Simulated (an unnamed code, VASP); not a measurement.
# Cross-check of ZrSe2 between VASP and the unnamed code, part 3 of 3

One calculation is typed for both programs; each brings its own data sets. How far apart do they land? The cell is taken from a series of runs on this material, whose earlier steps may have relaxed, scaled, displaced or heated it; both programs get it as it stands.

VASP 6.6.1 and the unnamed code.

So far: unnamed code: zone-centre phonons, LDA, pair 1; Side by side; the unnamed code: zone-centre phonons, LDA, pair 2; VASP: zone-centre phonons, LDA, pair 2; Comparison; the unnamed code: zone-centre phonons, LDA, pair 3.

### Step 9. VASP: zone-centre phonons, LDA, pair 3

Level of this step: LDA; plane waves and PAW (Zr_sv, Se) (VASP).

The same cell, functional (in two slightly different forms) and mesh now go to VASP, with its own data sets.

File INCAR:

```
SYSTEM = ZrSe2
PREC = Accurate
ENCUT = 500
EDIFF = 1E-08
NELM = 120
ISMEAR = 0
SIGMA = 0.01
LREAL = .FALSE.
ALGO = Normal
GGA = PW92
NBANDS = 18
LASPH = .TRUE.
LORBIT = 11
LWAVE = .FALSE.
LCHARG = .FALSE.
ISIF = 2
IBRION = 8
GGA_COMPAT = .FALSE.
EFERMI = MIDGAP
NELMDL = -8
KPAR = 2
```

File POSCAR:

```
ZrSe2
1.0
    3.6130792839      0.0000000000      0.0000000000
   -1.8065396420      3.2541791834      0.0000000000
    0.0000000000      0.0000000000     30.4600000000
Zr Se
1 2
Direct
    0.3356332998      0.6712665997      0.3282994091
    0.6655166833      0.3310333668      0.3825485322
    0.6655166833      0.3310333668      0.2740502860
```

File KPOINTS:

```
Automatic mesh
0
Gamma
9 9 1
0 0 0
```

The projector-augmented-wave data sets are Zr_sv and Se (LDA family, release 64).

Started as:

```sh
$ mpirun -np 2 vasp_std
```

Numbers of over 12 decimals in the logs are rounded to 6 here.

The program printed:

```text
[... set-up lines as in an earlier step ...]
 entering main loop
       N       E                     dE             d eps       ncg     rms          rms(c)
DAV:   1     0.160941976095E+03    0.16094E+03   -0.97098E+03  1164   0.927E+02
DAV:   2    -0.241233812710E+01   -0.16335E+03   -0.16003E+03  1258   0.211E+02
DAV:   3    -0.219836904741E+02   -0.19571E+02   -0.19483E+02  1654   0.663E+01
DAV:   4    -0.226397742673E+02   -0.65608E+00   -0.65490E+00  1304   0.105E+01
[...]
DAV:  27    -0.210032634536E+02   -0.10899E-06    0.62978E-10   846   0.751E-05    0.296E-05
DAV:  28    -0.210032634668E+02   -0.13195E-07    0.11331E-09   604   0.295E-05    0.472E-06
DAV:  29    -0.210032634754E+02   -0.86175E-08    0.11037E-09   596   0.206E-05
   1 F= -.21003263E+02 E0= -.21003263E+02  d E =0.000000E+00
 Linear response reoptimize wavefunctions to high precision
DAV:   1    -0.210032634774E+02   -0.19713E-08    0.11427E-09   732   0.119E-05
DAV:   2    -0.210032634773E+02    0.41837E-10    0.11643E-09   546   0.400E-06
[...]
RMM:  16    -0.800370436316E-01   -0.12666E-07    0.56803E-09  2210   0.211E-05    0.396E-06
RMM:  17    -0.800370312759E-01    0.12356E-07    0.53547E-08  2178   0.142E-05    0.196E-06
RMM:  18    -0.800370335699E-01   -0.22940E-08   -0.36250E-09  2223   0.843E-06    0.147E-06
 first order change of Fermi-energy   0.55518E+00
 force on displaced ion       2 direction 2 :   0.000  -2.505   0.247
 Linear response progress:
  Degree of freedom:   6/  6
       N       E                     dE             d eps       ncg     rms          rms(c)
RMM:   1    -0.126390757668E+00   -0.12639E+00   -0.96608E-03  2287   0.130E+00
RMM:   2    -0.119220824546E+00    0.71699E-02   -0.76081E-03  1734   0.384E-01    0.171E-01
RMM:   3    -0.119093548014E+00    0.12728E-03   -0.86357E-04  1712   0.141E-01    0.116E-01
RMM:   4    -0.119118494591E+00   -0.24947E-04   -0.32042E-04  1913   0.715E-02    0.502E-02
[...]
RMM:  17    -0.119138923128E+00   -0.35093E-07   -0.11710E-07  2071   0.445E-05    0.454E-06
RMM:  18    -0.119138934310E+00   -0.11182E-07   -0.86329E-08  2121   0.236E-05    0.240E-06
RMM:  19    -0.119138943451E+00   -0.91410E-08   -0.32381E-08  1981   0.184E-05    0.224E-06
 first order change of Fermi-energy  -0.25006E+00
 force on displaced ion       2 direction 3 :  -0.000   0.295  -9.931
 Linear response finished
```

From OUTCAR (step 9):

```text
  Total       -0.6712132     -2.0799340      0.0909273      0.0000000      0.0000000      0.0000000
  in kB       -3.0027711     -9.3048906      0.4067766      0.0000000      0.0000000      0.0000000
  external PRESSURE =      -3.9669617 kB  Pullay stress =       0.0000000 kB

 POSITION                                       TOTAL-FORCE (eV/Angst)
 -----------------------------------------------------------------------------------
     -0.00000      2.18442     10.00000        -0.000000      0.003111      0.000000
      1.80654      1.07724     11.65243         0.000000     -0.001556      0.030198
      1.80654      1.07724      8.34757         0.000000     -0.001556     -0.030198
 -----------------------------------------------------------------------------------
    total drift:                                0.000001     -0.000034     -0.000003

[... 1 part as in an earlier step ...]

[... 1 further part left out ...]
```

### Step 10. Side by side

What differs besides the data sets and the points named for the pairs above, as far as they apply: the data sets hold 44 valence electrons in the unnamed code (on its PAW soft_1 files) and 24 in VASP. Total energies have different zeros and are not compared.

Compared:

```csv
quantity,unnamed code,VASP,difference
optical mode 1 (cm⁻¹),38.2,38.5,-0.2
optical mode 2 (cm⁻¹),55.1,55.8,-1.23 %
optical mode 3 (cm⁻¹),185.7,186.8,-0.56 %
optical mode 4 (cm⁻¹),194.4,195.2,-0.44 %
optical mode 5 (cm⁻¹),215.3,215.8,-0.25 %
optical mode 6 (cm⁻¹),246.3,245.9,+0.13 %
```

Modes are paired by rising frequency, not by their patterns, so a pair may set unlike modes beside each other; they are those without the splitting of longitudinal modes. Where the cell holds vacuum, a pressure given here is an average over it and none of the material.

### Step 11. Results

| Property | Result |
| --- | --- |
| r.m.s. difference of the optical zone-centre modes, each program's sorted by frequency (zone-centre phonons, LDA, pair 1) | 0.66 cm⁻¹ |
| difference in optical mode 3 to 4 (zone-centre phonons, LDA, pair 1) | -0.5 % |
| r.m.s. difference of the optical zone-centre modes, each program's sorted by frequency (zone-centre phonons, LDA, pair 2) | 0.64 cm⁻¹ |
| difference in optical mode 4 (zone-centre phonons, LDA, pair 2) | -0.5 % |
| r.m.s. difference of the optical zone-centre modes, each program's sorted by frequency (zone-centre phonons, LDA, pair 3) | 0.68 cm⁻¹ |
| difference in optical mode 2 (zone-centre phonons, LDA, pair 3) | -1.2 % |

In words: The r.m.s. difference of the optical zone-centre modes, each program's sorted by frequency is 0.66 cm⁻¹ (zone-centre phonons, LDA, pair 1). The data sets hold unlike numbers of valence electrons (44 in the unnamed code and 24 in VASP), so part of the differences may come from the potentials. Among the rows given in per cent, the largest difference of the zone-centre phonons, LDA, pair 1 pair is in optical mode 3 to 4, -0.5 %. Among the rows given in per cent, the largest difference of the zone-centre phonons, LDA, pair 2 pair is in optical mode 4, -0.5 %. Among the rows given in per cent, the largest difference of the zone-centre phonons, LDA, pair 3 pair is in optical mode 2, -1.2 %. Such differences can come from data sets, numerical settings and the points named under the comparisons, not from the functional's error against experiment.

[Lines on the potential files, build, host, timing and source positions are cut from VASP's logs without a mark.]

[Logs are printed without paths, hosts, clocks, repeated set-up lines and the standing remarks that a program may print on its own settings, such as how far it seeks lower states.]

[Hosts, paths, dates, database ids (printed as entryN), source tags and the programs' standing remarks are cut or masked in the printed files.]

[VASP runs that did not converge can be left out without a line of their own.]
